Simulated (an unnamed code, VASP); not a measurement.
**Hf (linear Hf chain) in two plane-wave programs**

Wanted: the spread between two codes on one cell, functional and k mesh. The structure shown is the end of the unnamed-code relaxation below. Other levels of theory on this material are compared in a session of their own.

Method: plane waves, with VASP 6.6.1 beside it; LDA, in the unnamed code.

### Step 1. The structure

The cell holds 1 atom: 1 Hf. Its edges and angles: a = 7.500 Å, b = 7.500 Å, c = 2.518 Å, α = 90.0°, β = 90.0°, γ = 90.0°. Vacuum lies along a and b. The structure's axis is c.

### Step 2. The unnamed code: relaxation, LDA

The unnamed code runs on its default PAW (the set named soft_2) files.

This run makes the geometry at which the two programs are then compared.

input.yaml

```yaml
crystal:
  lattice:
    - [7.5, 0.0, 0.0]
    - [0.0, 7.5, 0.0]
    - [0.0, 0.0, 3.255]
  atoms:
    - { symbol: Hf, position: [0.5, 0.5, 0.0], spin: 1.0 }
magnetization:
  spin_polarized: true
kpoints:
  mp_grid: { grid: [1, 1, 25] }
scf:
  occupations: { method: fermi_dirac, width: 0.05 }
hamiltonian:
  xc: lda
relax:
  cell: { fix: [a, b, alpha, beta, gamma] }
  max_steps: 60
```

Run with:

```bash
dft run input.yaml --threads 4 --pin off --max-ram 8192MiB --backend cpu --events-out ev --progress --plain --runs-dir out
```

Numbers of over 12 decimals in the logs are rounded to 6 here.

The program printed:

```text
Engine: dft, aarch64-unknown-linux-gnu
Pseudopotentials: kind: paw
Pseudopotential: Hf, paw, valence charge 26, recommended cutoff 420 eV (normal), Hf.paw
Functional definition: SPW92
  exchange = slater_x
  correlation = pw_c
Crystal: 1 atoms, lattice volume = 183.094 Å³
Basis set: ecut = 420 eV, 3587 PW (Γ)
Bands: 18, of which v1, the nominal top of the filled ones, is band 13 counted from 1 (12 counted from 0)
Symmetry: 16 space group operations
Space group: P4/mmm (ITA 123), of the structure as read, at distance tolerance 5.7e-5 Å
Magnetic group: BNS 123.339 (UNI 999), of the structure as read, at distance tolerance 5.7e-5 Å
k-points: 13 of 25
Non-local potential: Hf, projectors of the file, l = 0: 3, l = 1: 2, l = 2: 2, l = 3: 3
PAW form: soft (Blöchl's): semilocal exchange-correlation on the pseudo side does not see the compensation charge
PAW frozen core: Hf, regenerated for the run's functional, and the local potential with it (the file was generated under x = pbe(κ = 0.804, μ = 0.219515), c = pbe(β = 0.066725))
PAW one-centre angular grid: Hf, 590 points (default); XC on 64 Gauss nodes
Initial density: superposition of atomic densities (neutral atoms: chi_scale 0, normalization atom)
Starting moments: Σ|m| = 1 μB on 1 of 1 site
Initial wavefunctions: pseudopotential atomic-orbital guess
Functional: x = slater, c = lda
SCF iter   1: F=—  HF=-15471.349304 eV  |F-HF|=—  |Δ(HF+E_count)|=         —  Δρ=1.04e-2 (↑1.04e-2 ↓7.56e-3)  dr2=9.67e-1  dr2_m=1.15e-2  M=0.980 μB ∫|m|=0.980 μB  β_m=0.30  ethr=3.10e-3  ⟨swp⟩=5.0  Hψ=1964  notcnv=0
Mixer restart at iter 1: flushing history
preconditioner: auto → LDOS  [metal: Δε(μ)=0.061 eV  Ē_g=12.118 eV  σ=0.050 eV  W_gap=0.29  n_scr=22 (ndim 8)  ℏωp=11.6 eV  f_vac=0.642  D(μ)=4.75/eV (n_scr^D=30)]
spin=Collinear: LDOS preconditioning applied to the charge; magnetization (m = ρ↑ − ρ↓) channel mixes plain (no charge-response kernel on spin).
SCF iter   2: F=—  HF=-15471.297657 eV  |F-HF|=—  |Δ(HF+E_count)|=   5.16e-2  Δρ=6.82e-3 (↑6.82e-3 ↓5.14e-3)  dr2=4.62e-1  dr2_m=4.89e-3  M=0.991 μB ∫|m|=0.991 μB  β_m=0.58  ethr=3.10e-3  ⟨swp⟩=1.5  Hψ=689  notcnv=0
SCF iter   3: F=—  HF=-15471.241754 eV  |F-HF|=—  |Δ(HF+E_count)|=   5.59e-2  Δρ=2.40e-3 (↑2.40e-3 ↓2.29e-3)  dr2=2.78e-2  dr2_m=1.73e-4  M=0.984 μB ∫|m|=0.984 μB  β_m=0.79  ethr=1.78e-3  ⟨swp⟩=2.0  Hψ=633  notcnv=0
SCF iter   4: F=—  HF=-15471.260010 eV  |F-HF|=—  |Δ(HF+E_count)|=         —  Δρ=8.77e-4 (↑7.80e-4 ↓8.77e-4)  dr2=4.43e-3  dr2_m=2.80e-4  M=0.915 μB ∫|m|=0.915 μB  β_m=0.79  ethr=1.07e-4  ⟨swp⟩=2.4  Hψ=823  notcnv=0
Mixer restart at iter 4: flushing history
SCF iter   5: F=—  HF=-15471.260010 eV  |F-HF|=—  |Δ(HF+E_count)|=   5.08e-7  Δρ=6.61e-4 (↑5.96e-4 ↓6.61e-4)  dr2=2.16e-3  dr2_m=7.82e-5  M=0.896 μB ∫|m|=0.896 μB  β_m=0.64  ethr=1.70e-5  ⟨swp⟩=2.0  Hψ=818  notcnv=0
SCF iter   6: F=—  HF=-15471.258769 eV  |F-HF|=—  |Δ(HF+E_count)|=   1.24e-3  Δρ=5.04e-4 (↑4.25e-4 ↓5.04e-4)  dr2=9.40e-4  dr2_m=1.52e-4  M=0.877 μB ∫|m|=0.877 μB  β_m=0.82  ethr=8.32e-6  ⟨swp⟩=2.0  Hψ=805  notcnv=0
SCF iter   7: F=—  HF=-15471.259510 eV  |F-HF|=—  |Δ(HF+E_count)|=   7.40e-4  Δρ=4.65e-4 (↑4.48e-4 ↓4.65e-4)  dr2=2.38e-4  dr2_m=3.04e-4  M=0.784 μB ∫|m|=0.784 μB  β_m=0.91  ethr=3.62e-6  ⟨swp⟩=1.8  Hψ=618  notcnv=0
SCF iter   8: F=—  HF=-15471.260116 eV  |F-HF|=—  |Δ(HF+E_count)|=   6.06e-4  Δρ=5.14e-4 (↑5.14e-4 ↓4.67e-4)  dr2=9.26e-5  dr2_m=3.73e-4  M=0.699 μB ∫|m|=0.699 μB  β_m=0.33  ethr=9.15e-7  ⟨swp⟩=2.0  Hψ=816  notcnv=0
SCF iter   9: F=-15471.261165 eV  HF=-15471.261046 eV  |F-HF|=1.19e-4  |Δ(HF+E_count)|=   9.30e-4  Δρ=5.64e-4 (↑5.64e-4 ↓5.15e-4)  dr2=1.02e-4  dr2_m=4.57e-4  M=0.599 μB ∫|m|=0.599 μB  β_m=0.48  ethr=3.56e-7  ⟨swp⟩=2.0  Hψ=845  notcnv=0
SCF iter  10: F=-15471.262963 eV  HF=-15471.262832 eV  |F-HF|=1.31e-4  |Δ(HF+E_count)|=   1.79e-3  Δρ=5.08e-4 (↑5.08e-4 ↓4.66e-4)  dr2=4.66e-5  dr2_m=3.80e-4  M=0.422 μB ∫|m|=0.422 μB  β_m=0.99  ethr=3.56e-7  ⟨swp⟩=2.8  Hψ=963  notcnv=0
SCF iter  11: F=-15471.264975 eV  HF=-15471.264970 eV  |F-HF|=5.19e-6  |Δ(HF+E_count)|=   2.14e-3  Δρ=2.95e-4 (↑2.95e-4 ↓2.89e-4)  dr2=1.99e-5  dr2_m=1.38e-4  M=0.167 μB ∫|m|=0.167 μB  β_m=0.99  ethr=1.79e-7  ⟨swp⟩=3.3  Hψ=1205  notcnv=0
SCF iter  12: F=-15471.264172 eV  HF=-15471.261971 eV  |F-HF|=2.20e-3  |Δ(HF+E_count)|=   3.00e-3  Δρ=1.20e-3 (↑1.20e-3 ↓5.71e-4)  dr2=2.56e-3  dr2_m=5.68e-4  M=-0.207 μB ∫|m|=0.207 μB  β_m=0.99  ethr=7.66e-8  ⟨swp⟩=3.3  Hψ=1307  notcnv=0  recentre
SCF iter  13: F=-15471.265292 eV  HF=-15471.265189 eV  |F-HF|=1.03e-4  |Δ(HF+E_count)|=   3.22e-3  Δρ=3.40e-4 (↑3.40e-4 ↓1.34e-4)  dr2=2.41e-4  dr2_m=4.03e-5  M=0.046 μB ∫|m|=0.046 μB  β_m=1.00  ethr=7.66e-8  ⟨swp⟩=3.0  Hψ=1191  notcnv=0
[...]
SCF 7 converged in 12 iterations: F = -15472.305148 eV  dr2 = 6.62e-10
relax step   7: F+E_penalty+E_count = -15472.30514756 eV  Δ(F+E_penalty+E_count) = -5.874e-4 eV  max|allowed force component| = 0.000e0 eV/Å  Δτ_max = 0.0000 Å  P = -0.254 GPa  Ω = 141.453 Å³  energy of the carried Pulay correction = +1.759e-3 eV  fix = [a, b, alpha, beta, gamma]  reactions: a -0.423, b -0.423 GPa  (12 SCF iters, dr2 threshold 1.00e-7 eV, accepted)
[...]
relax step   8: F+E_penalty+E_count = -15472.30518214 eV  Δ(F+E_penalty+E_count) = -3.458e-5 eV  max|allowed force component| = 0.000e0 eV/Å  Δτ_max = 0.0000 Å  P = -0.284 GPa  Ω = 141.640 Å³  energy of the carried Pulay correction = +1.751e-3 eV  fix = [a, b, alpha, beta, gamma]  reactions: a -0.422, b -0.422 GPa  (10 SCF iters, dr2 threshold 1.71e-8 eV, accepted)
[...]
relax step   9: F+E_penalty+E_count = -15472.30432284 eV  Δ(F+E_penalty+E_count) = +8.593e-4 eV  max|allowed force component| = 0.000e0 eV/Å  Δτ_max = 0.0000 Å  P = -0.287 GPa  Ω = 141.640 Å³  fix = [a, b, alpha, beta, gamma]  reactions: a -0.424, b -0.424 GPa  stress off target by 1.16e-2 GPa on what of the cell is left free  SCF on the basis re-selected at this cell (its energy is not comparable with the rows above)  (7 SCF iters)
basis re-selected at this cell: Δ(F+E_penalty+E_count) = +8.593e-4 eV, ΔP = -0.003 GPa vs the last step (what re-selecting the basis moved, of the pressure what is left beyond the Pulay correction that the steps carried, after the strain that the cell walked since its last selection, with what the two solves' SCF thresholds leave and, on support functions, any second-order correction that the steps lacked; it is no measure of the basis error at this ecutwfc). The dense FFT grid was sized anew with the basis: this SCF ran on 54×54×18 points, the steps before it on 54×54×24, so part of this shift can come from that change (see relax.cell in the input reference). [rest of the remark cut]
SCF converged after 7 iterations
Magnetization: -0.0001 μB (13.0000 up, 13.0000 down)
Absolute magnetization: 0.0001 μB (∫|ρ↑−ρ↓|, with the PAW one-centre terms)
Spin contamination: 0.0000 ħ² per cell (⟨S²⟩ above its minimum at these occupations)
Per-site moments (μB) at R_I (Å): [(-3.0217852582982447e-5, 1.038692)]
Free energy (F): -15472.304323 eV
Harris-Foulkes:  -15472.304323 eV  (|F-HF|=3.64e-12)
Internal energy: -15472.277063 eV  (E = F + TS)
E sigma→0 (E₀):  -15472.290693 eV
Entropy (-TS):   -0.027260 eV (-27.260 meV/atom)
Fermi energy:    0.178391 eV
--- Per-component energies (eV) ---
  E_band       = -486.524858
  E_kinetic    = 428.274546
  E_local      = -11955.716451  (includes V_loc(G=0)·N_el)
  E_nonlocal   = -1232.779807
  E_hartree    = 5562.391735
  E_xc         = -295.436297
  E_vxc        = -263.749035  (∫ρ·V_xc dr)
  E_paw        = -6686.271620  (= ΣΔE_a)
  E_vpaw       = 1412.662797  (= ΣTr[D̂ρ^β])
  E_aug_tail   = -0.000001  (compensation charges beyond the density's cutoff)
  E_ewald      = -1295.196411
  E_core_change = 2.457243  (= ΣΔE_core)
  E_smearing   = -0.027260  (= −TS)
  E_closure    = 0.000000  (closes the sum)
  Σ components = -15472.304323   (vs F -15472.304323, Δ=0.00e0)
--- Forces (eV/Å), atoms counted from 1 ---
  atom   1  Hf    -0.00000000     0.00000000     0.00000000
  max |Σ_I F_I| component: 1.01e-28 eV/Å
--- Stress (GPa, compression-positive) ---
       -0.424349       0.000000       0.000000
        0.000000      -0.424349       0.000000
        0.000000       0.000000      -0.011626
  P = ⅓ Tr σ = -0.2868 GPa (-2.868 kbar)
--- Relaxed structure (8 steps of the walk, 8 accepted, 1 SCFs on fresh bases) ---
  F+E_penalty+E_count = -15472.30432284 eV   max|allowed force component| = 0.000e0 eV/Å   (the final SCF, on the basis selected at the relaxed cell)
  cell:  # Å, volume = 141.6398 Å³
    - [7.5, 0.0, 0.0]
    - [0.0, 7.5, 0.0]
    - [0.0, 0.0, 2.518041]
  atoms:
    - { symbol: Hf, position: [0.5, 0.5, 0.0] }
```

Run time: 20 s. Hardware: 4 threads of Arm Neoverse V2, shared host.

### Step 3. VASP: single point, LDA

The same cell, functional (in two slightly different forms), mesh and smearing now go to VASP, with its own data sets.

Lines of VASP's logs that name or quote its potential files are left out.

INCAR

```
SYSTEM = Hf
PREC = Accurate
ENCUT = 500
EDIFF = 1E-06
NELM = 200
ISMEAR = -1
SIGMA = 0.05
LREAL = .FALSE.
ALGO = Normal
GGA = CA
NBANDS = 11
ISPIN = 2
MAGMOM = -0
LASPH = .TRUE.
LMAXMIX = 4
LORBIT = 11
LWAVE = .FALSE.
LCHARG = .FALSE.
ISIF = 2
GGA_COMPAT = .FALSE.
KPAR = 2
```

POSCAR

```
Hf
1.0
    7.5000000000      0.0000000000      0.0000000000
    0.0000000000      7.5000000000      0.0000000000
    0.0000000000      0.0000000000      2.5180406349
Hf
1
Direct
    0.5000000000      0.5000000000      0.0000000000
```

KPOINTS

```
Automatic mesh
0
Gamma
1 1 25
0 0 0
```

PAW data sets: Hf_pv (LDA family, release 64).

Run with:

```bash
mpirun -np 2 vasp_std
```

The program printed:

```text
[banner, memory and clock lines left out]
running    2 mpi-ranks, on    1 nodes
 distrk:  each k-point on    1 cores,    2 groups
 distr:  one band on    1 cores,    1 groups

 POSCAR found type information on POSCAR Hf
 POSCAR found :  1 types and       1 ions
 LDA part: xc-table for (Slater(with rela. corr.)+CA(PZ))
 , standard interpolation
 POSCAR, INCAR and KPOINTS ok, starting setup
 FFT: planning ... GRIDC
 FFT: planning ... GRID_SOFT
 FFT: planning ... GRID
 WAVECAR not read
 entering main loop
       N       E                     dE             d eps       ncg     rms          rms(c)
DAV:   1     0.883977801340E+01    0.88398E+01   -0.51728E+03   780   0.631E+02
DAV:   2    -0.586030539216E+01   -0.14700E+02   -0.12614E+02   905   0.814E+01
DAV:   3    -0.695834028742E+01   -0.10980E+01   -0.10614E+01   729   0.139E+01
DAV:   4    -0.697899032006E+01   -0.20650E-01   -0.20501E-01   758   0.199E+00
DAV:   5    -0.697952433683E+01   -0.53402E-03   -0.53355E-03   807   0.257E-01    0.229E+01
DAV:   6    -0.635133946731E+01    0.62818E+00   -0.46166E-01   686   0.373E+00    0.114E+01
DAV:   7    -0.616726524100E+01    0.18407E+00   -0.38626E-01   760   0.382E+00    0.233E+00
DAV:   8    -0.615765455516E+01    0.96107E-02   -0.55702E-02   671   0.143E+00    0.201E+00
DAV:   9    -0.615472083892E+01    0.29337E-02   -0.50759E-03   723   0.500E-01    0.922E-01
DAV:  10    -0.615288393795E+01    0.18369E-02   -0.44909E-03   702   0.379E-01    0.337E-01
DAV:  11    -0.615285154809E+01    0.32390E-04   -0.24036E-04   734   0.112E-01    0.136E-01
DAV:  12    -0.615303523336E+01   -0.18369E-03   -0.16108E-04   689   0.774E-02    0.130E-01
DAV:  13    -0.615299532008E+01    0.39913E-04   -0.59954E-05   688   0.440E-02    0.159E-02
DAV:  14    -0.615310256725E+01   -0.10725E-03   -0.57836E-05   581   0.208E-02    0.205E-02
DAV:  15    -0.615311315686E+01   -0.10590E-04   -0.30778E-06   770   0.608E-03    0.112E-02
DAV:  16    -0.615311872965E+01   -0.55728E-05   -0.19639E-06   614   0.395E-03    0.213E-03
DAV:  17    -0.615311933473E+01   -0.60508E-06   -0.16274E-07   409   0.114E-03
   1 F= -.61531193E+01 E0= -.61394694E+01  d E =-.272998E-01  mag=    -0.0000
```

Hardware: 2 MPI ranks of Intel Xeon Platinum 8375C at 2.90GHz (Ice Lake), shared host.

Parts of OUTCAR (step 3):

```text
ion  position               nearest neighbor table
   1  0.500  0.500  0.000-

  LATTYP: Found a simple tetragonal cell.
 ALAT       =     7.5000000000
 C/A-ratio  =     0.3357387513

 Subroutine GETGRP returns: Found 16 space group operations
 (whereof 16 operations were pure point group operations)

The static configuration has the point symmetry D_4h.

 Found     13 irreducible k-points:

   k-points           NKPTS =     13   k-points in BZ     NKDIM =     13   number of bands    NBANDS=     11

   dimension x,y,z NGX =    56 NGY =   56 NGZ =   18
   dimension x,y,z NGXF=   112 NGYF=  112 NGZF=   36

   ENCUT  =  500.0 eV  36.75 Ry    6.06 a.u.  13.67 13.67  4.59*2*pi/ulx,y,z

   NELECT =      10.0000    total number of electrons

 k-points in reciprocal lattice and weights: Automatic mesh
   0.00000000  0.00000000  0.00000000       0.040
   0.00000000  0.00000000  0.04000000       0.080
   0.00000000  0.00000000  0.08000000       0.080
   0.00000000  0.00000000  0.12000000       0.080
   0.00000000  0.00000000  0.16000000       0.080
   0.00000000  0.00000000  0.20000000       0.080
   0.00000000  0.00000000  0.24000000       0.080
   0.00000000  0.00000000  0.28000000       0.080
   0.00000000  0.00000000  0.32000000       0.080
   0.00000000  0.00000000  0.36000000       0.080
   0.00000000  0.00000000  0.40000000       0.080
   0.00000000  0.00000000  0.44000000       0.080
   0.00000000  0.00000000  0.48000000       0.080

 average (electrostatic) potential at core
       1 -45.1858

 E-fermi :  -2.1746

 spin component 1
 k-point     1 :       0.0000    0.0000    0.0000
  band No.  band energies     occupation
    ...
      2     -33.5099      1.00000
      3     -31.3644      1.00000
      4      -5.9714      1.00000
      5      -3.3988      1.00000
      6      -2.2020      0.63368
      7      -2.0826      0.13724
      8      -0.8992      0.00000
      9      -0.8992      0.00000
     10       0.9857      0.00000
     11       2.3137      0.00000

 k-point     2 :       0.0000    0.0000    0.0400
  band No.  band energies     occupation
      1     -33.5043      1.00000
      2     -33.5043      1.00000
      3     -31.4170      1.00000
      4      -5.8699      1.00000
      5      -3.3266      1.00000
      6      -2.1738      0.49637
      7      -2.0554      0.08453
      8      -0.9035      0.00000
      9      -0.9035      0.00000
     10       1.0216      0.00000
    ...

 k-point     3 :       0.0000    0.0000    0.0800
  band No.  band energies     occupation
      1     -33.4877      1.00000
      2     -33.4877      1.00000
      3     -31.5694      1.00000
      4      -5.5811      1.00000
      5      -3.1010      1.00000
      6      -2.0901      0.15575
      7      -1.9745      0.01795
      8      -0.9262      0.00000
      9      -0.9262      0.00000
     10       1.1294      0.00000
    ...

 k-point     4 :       0.0000    0.0000    0.1200
  band No.  band energies     occupation
      1     -33.4612      1.00000
      2     -33.4612      1.00000
      3     -31.8070      1.00000
      4      -5.1513      1.00000
      5      -2.6971      0.99997
      6      -1.9525      0.01163
      7      -1.8416      0.00128
      8      -0.9965      0.00000
      9      -0.9965      0.00000
     10       1.3084      0.00000
    ...

 k-point     5 :       0.0000    0.0000    0.1600
  band No.  band energies     occupation
      1     -33.4262      1.00000
      2     -33.4262      1.00000
      3     -32.1084      1.00000
      4      -4.6441      1.00000
      5      -2.0843      0.14126
      6      -1.7643      0.00027
      7      -1.6601      0.00003
      8      -1.1570      0.00000
      9      -1.1570      0.00000
    ...

 k-point     6 :       0.0000    0.0000    0.2000
  band No.  band energies     occupation
      1     -33.3848      1.00000
      2     -33.3848      1.00000
      3     -32.4490      1.00000
      4      -4.1129      1.00000
      5      -1.5309      0.00000
      6      -1.4380      0.00000
      7      -1.4380      0.00000
      8      -1.4351      0.00000
      9      -1.2563      0.00000
    ...

  Total       -0.3815149     -0.3815149     -0.1340140      0.0000000      0.0000000      0.0000000
  in kB       -4.3155571     -4.3155571     -1.5159174      0.0000000      0.0000000      0.0000000
  external PRESSURE =      -3.3823438 kB  Pullay stress =       0.0000000 kB

  energy-cutoff  :      500.00
  volume of cell :      141.64
      direct lattice vectors                 reciprocal lattice vectors
     7.500000000  0.000000000  0.000000000     0.133333333  0.000000000  0.000000000
     0.000000000  7.500000000  0.000000000     0.000000000  0.133333333  0.000000000
     0.000000000  0.000000000  2.518040635     0.000000000  0.000000000  0.397134179

 POSITION                                       TOTAL-FORCE (eV/Angst)
 -----------------------------------------------------------------------------------
      3.75000      3.75000      0.00000         0.000000      0.000000      0.000000
 -----------------------------------------------------------------------------------
    total drift:                                0.000000      0.000000      0.000000

  FREE ENERGIE OF THE ION-ELECTRON SYSTEM (eV)
  ---------------------------------------------------
  free  energy   TOTEN  =        -6.1531193347 eV

  energy  without entropy=       -6.1258195052  energy(sigma->0) =       -6.13946942

 total charge
# of ion       s       p       d       tot
------------------------------------------
    1        0.459   6.075   1.831   8.365

 magnetization (x)
# of ion       s       p       d       tot
------------------------------------------
    1        0.000  -0.000  -0.000  -0.000

[... 5 further parts left out ...]
```

### Step 4. Differences

Known differences besides the potentials themselves: the two LDA forms differ slightly; the data sets hold 26 valence electrons in the unnamed code (on its default PAW (the set named soft_2) files) and 10 in VASP; the cutoff is 420 eV in the unnamed code and 500 eV in VASP; VASP's log shows a relativistic correction to its local exchange, the unnamed code's none; the unnamed code's pressure holds a Pulay correction, VASP's none. Total energies have different zeros and are not compared.

The two programs side by side:

| quantity | unnamed code | VASP | difference |
| --- | --- | --- | --- |
| pressure (GPa) | -0.29 | -0.34 | +0.05 |

### Step 5. Outcome

```yaml
difference_in_pressure_single_point_lda: 0.051 GPa
```

What this shows: The difference in pressure is 0.051 GPa (single point, LDA), within the 1 GPa picked in this series as the mark of a large difference. The data sets hold unlike numbers of valence electrons (26 in the unnamed code and 10 in VASP), so part of the differences may come from the potentials. 3 further pairs of this series are not shown here. Such differences can come from data sets, numerical settings and the points named under the comparisons, not from the functional's error against experiment.

[Lines on the potential files, build, host, timing and source positions are cut from VASP's logs without a mark.]

[Logs are printed without paths, hosts, clocks, repeated set-up lines and the standing remarks that a program may print on its own settings, such as how far it seeks lower states.]

[Hosts, paths, dates, database ids (printed as entryN), source tags and the programs' standing remarks are cut or masked in the printed files.]

[VASP runs that did not converge can be left out without a line of their own.]
